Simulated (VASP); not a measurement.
A convergence study with VASP on Tc (hcp): a few settings are varied, all else stays as given below, so the limit is that of these other settings. The cell's lengths are 1 % over those of the tabulated start and one atom is moved, so it is off equilibrium.

```xyz
2
Lattice="1.3837 -2.3966 0.0000 1.3837 2.3966 0.0000 0.0000 0.0000 4.4339" Properties=species:S:1:pos:R:3 pbc="T T T"
Tc     1.3837     0.7989     1.1085
Tc     1.4443    -0.7989     3.3254
```

These are PBE GGA, VASP's PBE PAW potentials (set 64) (plane waves; VASP 6.6.1) values and carry that method's errors. The last row used: ADDGRID = .TRUE., 500 eV cut-off, 17×17×9 Γ-centred mesh, first-order Methfessel-Paxton smearing of 0.10 eV, potentials Tc_pv.

```tsv
setting	E (eV/atom)	pressure (GPa)	largest force (eV/Å)	plane waves
ADDGRID = unset, ENCUT = 200, PREC = Low	-9.7116	-166.49	0.131	200
ADDGRID = unset, ENCUT = 200, PREC = Normal	-9.7120	-166.52	0.134	200
ADDGRID = .TRUE., ENCUT = 200, PREC = Normal	-9.7121	-166.53	0.134	200
ADDGRID = .TRUE., ENCUT = 200, PREC = Accurate	-9.7308	-166.61	0.134	200
ADDGRID = unset, ENCUT = 300, PREC = Low	-10.3491	-7.02	0.155	359
ADDGRID = unset, ENCUT = 300, PREC = Normal	-10.3497	-7.04	0.159	359
ADDGRID = .TRUE., ENCUT = 300, PREC = Normal	-10.3497	-7.04	0.159	359
ADDGRID = .TRUE., ENCUT = 300, PREC = Accurate	-10.3486	-7.03	0.159	359
ADDGRID = unset, ENCUT = 400, PREC = Low	[?]	[?]	[?]	551
ADDGRID = unset, ENCUT = 400, PREC = Normal	-10.3438	-6.89	0.160	551
ADDGRID = .TRUE., ENCUT = 400, PREC = Normal	-10.3438	-6.89	0.161	551
ADDGRID = .TRUE., ENCUT = 400, PREC = Accurate	-10.3437	-6.89	0.160	551
ADDGRID = unset, ENCUT = 500, PREC = Low	[?]	[?]	[?]	765
ADDGRID = unset, ENCUT = 500, PREC = Normal	-10.3431	-5.91	0.160	765
ADDGRID = .TRUE., ENCUT = 500, PREC = Normal	-10.3431	-5.91	0.160	765
ADDGRID = .TRUE., ENCUT = 500, PREC = Accurate	-10.3431	-5.91	0.160	765
```

### Question
Fill in the missing entries.

### Answer

- ADDGRID = unset, ENCUT = 500, PREC = Low, E (eV/atom): -10.3425
- ADDGRID = unset, ENCUT = 500, PREC = Low, pressure (GPa): -5.89
- ADDGRID = unset, ENCUT = 500, PREC = Low, largest force (eV/Å): 0.158
- ADDGRID = unset, ENCUT = 400, PREC = Low, E (eV/atom): -10.3433
- ADDGRID = unset, ENCUT = 400, PREC = Low, pressure (GPa): -6.86
- ADDGRID = unset, ENCUT = 400, PREC = Low, largest force (eV/Å): 0.157

Left out are rungs that failed or repeat a setting and relaxations that didn't move; long series are thinned to 24 rows.

The compound is Tc in the hcp structure. The cell was not relaxed at this level, it is distorted from the ideal structure.
